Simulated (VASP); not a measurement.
# Zn2SeS (P3m1) in VASP: relaxation of cell and atoms with r2SCAN

Aim: the relaxation of cell and atoms of Zn2SeS with r2SCAN.

All numbers are computed with VASP 6.6.1; they aren't measurements. Logs are shortened: lines on timing, memory, paths and dates and some standing lists are left out, and cuts for length are marked.

## 1. The cell of the first run

The structure is trigonal, space group P3m1 (No. 156). The conventional cell has a = 3.945 Å, b = 3.945 Å, c = 6.480 Å, α = 90.00°, β = 90.00°, γ = 120.00°. Within 3.1 Å of S (site symmetry 3m) lie 4 Zn at 2.36 to 2.39 Å. Within 3.2 Å of Se (site symmetry 3m) lie 4 Zn at 2.45 to 2.49 Å. Within 3.1 Å of Zn (site symmetry 3m) lie 1 S at 2.36 Å and 3 Se at 2.45 Å. Zn (site symmetry 3m) has 3 S at 2.39 Å and 1 Se at 2.49 Å within 3.2 Å.

## 2. Relaxation of cell and atoms, r2SCAN

The input, POSCAR:

```
Zn2SeS
1.0
    3.9454575879      0.0000000000      0.0000000000
   -1.9727287939      3.4168665007      0.0000000000
    0.0000000000      0.0000000000      6.4803407308
S Se Zn
1 1 2
Direct
    0.6666666667      0.3333333333      0.0009583066
    0.3333333333      0.6666666667      0.4979527708
    0.6666666667      0.3333333333      0.6369289140
    0.3333333333      0.6666666667      0.1141600085
```

The input, INCAR.step1:

```
SYSTEM = Zn2SeS
ALGO = Normal ; EDIFF = 1E-5
EDIFFG = -0.005 ; ENCUT = 550
GGA = PE ; GGA_COMPAT = .False.
IBRION = 2 ; ISIF = 3
ISMEAR = -1 ; LASPH = .True.
LCHARG = .False. ; LREAL = .False.
LWAVE = .True. ; NELM = 120
NELMIN = 4 ; NSW = 100
PREC = Accurate ; SIGMA = 0.02
```

The input, INCAR.step2:

```
SYSTEM = Zn2SeS
ALGO = Normal ; EDIFF = 1E-7
EDIFFG = -0.005 ; ENCUT = 550
GGA_COMPAT = .False. ; IBRION = 2
ISIF = 3 ; ISMEAR = -1
ISTART = 1 ; LASPH = .True.
LCHARG = .False. ; LMIXTAU = .True.
LREAL = .False. ; LWAVE = .False.
METAGGA = R2SCAN ; NELM = 120
NELMIN = 4 ; NSW = 80
PREC = Accurate ; SIGMA = 0.02
```

The input, KPOINTS:

```
k-points
0
Gamma
  6 6 4
  0 0 0
```

Potentials or basis: VASP PAW PBE potentials, release 64 (S, Se, Zn).

Command:

```bash
cat potpaw_PBE.64/S/POTCAR potpaw_PBE.64/Se/POTCAR potpaw_PBE.64/Zn/POTCAR > POTCAR
cp INCAR.step1 INCAR
mpirun -np 1 vasp_std > vasp.out
cp INCAR.step2 INCAR
mpirun -np 1 vasp_std > vasp.out
```

OUTCAR:

```text
SYSTEM = Zn2SeS
   EDIFF = 1E-7
   EDIFFG = -0.005
   ENCUT = 550
   IBRION = 2
   ISIF = 3
   ISMEAR = -1
   ISTART = 1
   LASPH = .True.
   LREAL = .False.
   METAGGA = R2SCAN
   NELM = 120
   NELMIN = 4
   NSW = 80
   PREC = Accurate

 ion  position               nearest neighbor table
   1  0.667  0.333  0.001-   3 2.36   4 2.39   4 2.39   4 2.39
   2  0.333  0.667  0.498-   3 2.45   3 2.45   3 2.45   4 2.49
   3  0.667  0.333  0.637-   1 2.36   2 2.45   2 2.45   2 2.45
   4  0.333  0.667  0.114-   1 2.39   1 2.39   1 2.39   2 2.49

  LATTYP: Found a hexagonal cell.
 ALAT       =     3.9454575879
 C/A-ratio  =     1.6424814071

  Lattice vectors:

 A1 = (   3.9454575879,   0.0000000000,   0.0000000000)
 A2 = (  -1.9727287939,   3.4168665007,   0.0000000000)
 A3 = (   0.0000000000,   0.0000000000,   6.4803407308)

Analysis of symmetry for initial positions (statically):
=====================================================================
 Subroutine PRICEL returns:
 Original cell was already a primitive cell.

 Routine SETGRP: Setting up the symmetry group for a
 hexagonal supercell.

 Subroutine GETGRP returns: Found  6 space group operations
 (whereof  6 operations were pure point group operations)
 out of a pool of 24 trial point group operations.

The static configuration has the point symmetry C_3v.

Analysis of symmetry for dynamics (positions and initial velocities):
=====================================================================
 Subroutine PRICEL returns:
 Original cell was already a primitive cell.

 Routine SETGRP: Setting up the symmetry group for a
 hexagonal supercell.

 Subroutine GETGRP returns: Found  6 space group operations
 (whereof  6 operations were pure point group operations)
 out of a pool of 24 trial point group operations.

The dynamic configuration has the point symmetry C_3v.

 Subroutine INISYM returns: Found  6 space group operations
 (whereof  6 operations are pure point group operations),
 and found     1 'primitive' translations

----------------------------------------------------------------------------------------

                                     Primitive cell

  volume of cell :      87.3621

  direct lattice vectors                    reciprocal lattice vectors
     3.945457588  0.000000000  0.000000000     0.253456026  0.146332905  0.000000000
    -1.972728794  3.416866501  0.000000000     0.000000000  0.292665809  0.000000000
     0.000000000  0.000000000  6.480340731     0.000000000  0.000000000  0.154312874

  length of vectors
     3.945457588  3.945457588  6.480340731     0.292665809  0.292665809  0.154312874

  position of ions in fractional coordinates (direct lattice)
[... 80 lines left out ...]
   ENCUT  =  550.0 eV  40.42 Ry    6.36 a.u.   7.54  7.54 12.39*2*pi/ulx,y,z
   NELM   =    120;   NELMIN=  4; NELMDL=  0     # of ELM steps
   EDIFF  = 0.1E-06   stopping-criterion for ELM
   LREAL  =      F    real-space projection
   EDIFFG = -.5E-02   stopping-criterion for IOM
   NSW    =     80    number of steps for IOM
   IBRION =      2    ionic relax: 0-MD 1-quasi-New 2-CG
   NFREE  =      1    steps in history (QN), initial steepest desc. (CG)
   ISIF   =      3    stress and relaxation
   ISYM   =      2    0-nonsym 1-usesym 2-fastsym
   POTIM  = 0.5000    time-step for ionic-motion
   TEBEG  =    0.0;   TEEND  =   0.0 temperature during run
   PSTRESS=    0.0 pullay stress
   NELECT =      36.0000    total number of electrons
   NUPDOWN=      -1.0000    fix difference up-down
   EMIN   =  10.00;   EMAX   =-10.00  energy-range for DOS
   EFERMI =   0.00;   METHOD = LEGACY
   ISMEAR =    -1;   SIGMA  =   0.02  broadening in eV -4-tet -1-fermi 0-gaus
   EFERMI_NEDOS =   21; number of points for ismear=-14 and -15
   IALGO  =     38    algorithm
   IMIX   =      4    mixing-type and parameters
     AMIX     =   0.40;   BMIX     =  1.00
     AMIX_MAG =   1.60;   BMIX_MAG =  1.00
  volume/ion in A,a.u.               =      21.84       147.39
  Fermi-wavevector in a.u.,A,eV,Ry     =   1.218245  2.302149 20.192686  1.484121
  Thomas-Fermi vector in A             =   2.353538
   LORBIT       =      0    0 simple, 1 ext, 2 COOP (PROOUT), +10 PAW based schemes
   METAGGA = R2SCAN    functional components
   LHFCALC =     F    Hartree Fock is set to
   AEXX    =    0.0000 exact exchange contribution
   IVDW    =     0    specifies the selected vdW correction
   LEPSILON=     F    determine dielectric tensor
   LRPA    =     F    only Hartree local field effects (RPA)
 conjugate gradient relaxation of ions
 non-spin polarized calculation
  energy-cutoff  :      550.00
  volume of cell :       87.36
 maximum number of plane-waves:      2583
   NGX = 15   NGY = 15   NGZ = 25

--------------------------------------- Ionic step        1  -------------------------------------------

 number of electron      35.9999975 magnetization

 Free energy of the ion-electron system (eV)
  ---------------------------------------------------
  ext. energy  EPLUGINS =         0.00000000
  ---------------------------------------------------
  free energy    TOTEN  =       -43.68823408 eV

  energy without entropy =      -43.68823408  energy(sigma->0) =      -43.68823408

 E-fermi :   1.8834     XC(G=0):  -9.9468

 val. band max:        1.4845851539   @ k =   0.0000   0.0000   0.0000
 cond. band min:       3.4300335443   @ k =   0.0000   0.0000   0.0000
 fundamental gap:      1.9454483904
 Fermi energy:         1.8833697856

 k-point     1 :       0.0000    0.0000    0.0000
  band No.  band energies     occupation
      1     -12.2064      2.00000
      2     -11.3718      2.00000
      3      -5.2526      2.00000
      4      -5.2526      2.00000
      5      -5.2029      2.00000
      6      -5.0371      2.00000
[... 696 lines left out ...]
  FREE ENERGIE OF THE ION-ELECTRON SYSTEM (eV)
  ---------------------------------------------------
  free  energy   TOTEN  =       -43.7080598305 eV

  energy  without entropy=      -43.7080598305  energy(sigma->0) =      -43.70805983

[... ionic steps 4 to 8 ...]

--------------------------------------- Ionic step        9  -------------------------------------------

 number of electron      35.9999991 magnetization

------------------------ aborting loop because EDIFF is reached ----------------------------------------
[... 71 lines left out ...]
--------------------------------------- Ionic step       11  -------------------------------------------

 number of electron      35.9999991 magnetization

 Free energy of the ion-electron system (eV)
  ---------------------------------------------------
  ext. energy  EPLUGINS =         0.00000000
  ---------------------------------------------------
  free energy    TOTEN  =       -43.70810132 eV

  energy without entropy =      -43.70810132  energy(sigma->0) =      -43.70810132

 E-fermi :   2.2093     XC(G=0): -10.1067

 val. band max:        1.7734963653   @ k =   0.0000   0.0000   0.0000
 cond. band min:       3.8548695312   @ k =   0.0000   0.0000   0.0000
 fundamental gap:      2.0813731659
 Fermi energy:         2.2093164190

 k-point     1 :       0.0000    0.0000    0.0000
  band No.  band energies     occupation
      1     -12.1415      2.00000
      2     -11.2483      2.00000
      3      -5.0830      2.00000
      4      -5.0830      2.00000
      5      -5.0331      2.00000
      6      -4.8596      2.00000
[... 620 lines left out ...]
  FREE ENERGIE OF THE ION-ELECTRON SYSTEM (eV)
  ---------------------------------------------------
  free  energy   TOTEN  =       -43.7081013205 eV

  energy  without entropy=      -43.7081013205  energy(sigma->0) =      -43.70810132

 reached required accuracy - stopping structural energy minimisation
```

OUTCAR.step1:

```text
SYSTEM = Zn2SeS
   EDIFF = 1E-5
   EDIFFG = -0.005
   ENCUT = 550
   GGA = PE
   IBRION = 2
   ISIF = 3
   ISMEAR = -1
   LASPH = .True.
   LREAL = .False.
   NELM = 120
   NELMIN = 4
   NSW = 100
[... 285 lines left out ...]
 fundamental gap:      1.3800980991
 Fermi energy:         2.1496607033

 k-point     1 :       0.0000    0.0000    0.0000
  band No.  band energies     occupation
      1     -11.4252      2.00000
      2     -10.6216      2.00000
      3      -4.8094      2.00000
      4      -4.8094      2.00000
      5      -4.7651      2.00000
      6      -4.6133      2.00000
[... 620 lines left out ...]
  FREE ENERGIE OF THE ION-ELECTRON SYSTEM (eV)
  ---------------------------------------------------
  free  energy   TOTEN  =       -12.8154620806 eV

  energy  without entropy=      -12.8154620806  energy(sigma->0) =      -12.81546208

 reached required accuracy - stopping structural energy minimisation
```

OSZICAR.step1:

```text
N       E                     dE             d eps       ncg     rms          rms(c)
DAV:   1     0.234735389963E+03    0.23474E+03   -0.17946E+04  1056   0.197E+03
DAV:   2     0.833176676004E+01   -0.22640E+03   -0.22107E+03  1104   0.378E+02
DAV:   3    -0.130777394039E+02   -0.21410E+02   -0.21288E+02  1254   0.117E+02
DAV:   4    -0.135356940911E+02   -0.45795E+00   -0.45751E+00  1218   0.172E+01
[... 19 lines left out ...]
       N       E                     dE             d eps       ncg     rms          rms(c)
DAV:   1    -0.128155734921E+02   -0.11849E-03   -0.17184E-03  1242   0.724E-01    0.784E-02
DAV:   2    -0.128154754369E+02    0.98055E-04   -0.42624E-04  1212   0.481E-01    0.305E-02
DAV:   3    -0.128154646210E+02    0.10816E-04   -0.14030E-05   588   0.317E-02    0.148E-02
DAV:   4    -0.128154620806E+02    0.25404E-05   -0.52558E-06   600   0.357E-02
   3 F= -.12815462E+02 E0= -.12815462E+02  d E =-.168382E-03
```

It took 32 min on 1 thread of Oxide Virtual Turin-like, shared host; peak memory 0.23 GiB.

What came out:

```yaml
Free_energy: -43.7081 eV
Relaxed_volume: 21.15 Å³/atom
Relaxed_cell: a = 3.903 Å, b = 3.903 Å, c = 6.412 Å, α = 90.00°, β = 90.00°, γ = 120.00°
Space_group_after_relaxing_to_0.1_Å: P3m1 (No. 156)
Energy_gained_by_relaxing: 5.0 meV/atom
Ionic_steps: 11
Pressure_after_relaxing: 0.0 GPa
Band_gap_on_the_k_mesh: 2.08 eV
```

Step by step:
| step | energy change (eV) | largest force (eV/Å) | pressure (GPa) | volume (Å³) |
| --- | --- | --- | --- | --- |
| 1 | 0.0000 | 0.0257 | -2.11 | 87.36 |
| 2 | -0.0183 | 0.0315 | 0.73 | 83.78 |
| 3 | -0.0198 | 0.0187 | 0.07 | 84.54 |
| 4 | -0.0198 | 0.0172 | 0.00 | 84.63 |
| 5 | -0.0198 | 0.0163 | -0.04 | 84.68 |
| 6 | -0.0198 | 0.0099 | -0.04 | 84.67 |
| 7 | -0.0198 | 0.0083 | -0.04 | 84.67 |
| 8 | -0.0198 | 0.0056 | -0.04 | 84.67 |
| 9 | -0.0198 | 0.0128 | -0.04 | 84.65 |
| 10 | -0.0198 | 0.0054 | -0.04 | 84.66 |
| 11 | -0.0199 | 0.0018 | 0.03 | 84.58 |

Final structure:
```
S Se Zn
1.0
     3.90285    0.00000    0.00000
    -1.95142    3.37996    0.00000
     0.00000    0.00000    6.41192
S Se Zn
1 1 2
Direct
  0.66667 0.33333 0.00102
  0.33333 0.66667 0.49780
  0.66667 0.33333 0.63709
  0.33333 0.66667 0.11409
```

Caveat: the PAW data sets were made with another functional, which shifts forces and pressure a little.
